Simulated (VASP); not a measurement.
```xyz
4
Lattice="3.9110 0.0000 0.0000 0.0000 3.9110 0.0000 0.0000 0.0000 3.9110" Properties=species:S:1:pos:R:3 pbc="T T T"
Mn     0.0000     0.0000     0.0000
Pt     0.0000     1.9555     1.9555
Pt     1.9555     0.0000     1.9555
Pt     1.9555     1.9555     0.0000
```

The numbers are results of PBE GGA, VASP's PBE PAW potentials (set 64) (plane waves; VASP 6.6.1), not measurements. Numerical set-up: 400 eV cut-off, 7×7×7 Γ-centred mesh, first-order Methfessel-Paxton smearing of 0.10 eV, potentials Mn_pv Pt.

The run has a spin-polarised start. Other spin orders were not tried in this run.

Estimate the cell moment, energy per atom (σ→0), pressure.

```json
{
 "cell_moment": "4.29 μB",
 "energy per atom (σ→0)": "-7.178 eV/atom",
 "pressure": "2.11 GPa"
}
```

Give the moment on each site (PAW-sphere projection).

```csv
site,moment (μB)
Mn1,3.76
Pt2,0.14
Pt3,0.14
Pt4,0.14
```

The structure comes from a computed database's MnPt3 entry (Pm-3m); how it stands against other phases isn't given here. The cell was not relaxed at this level.
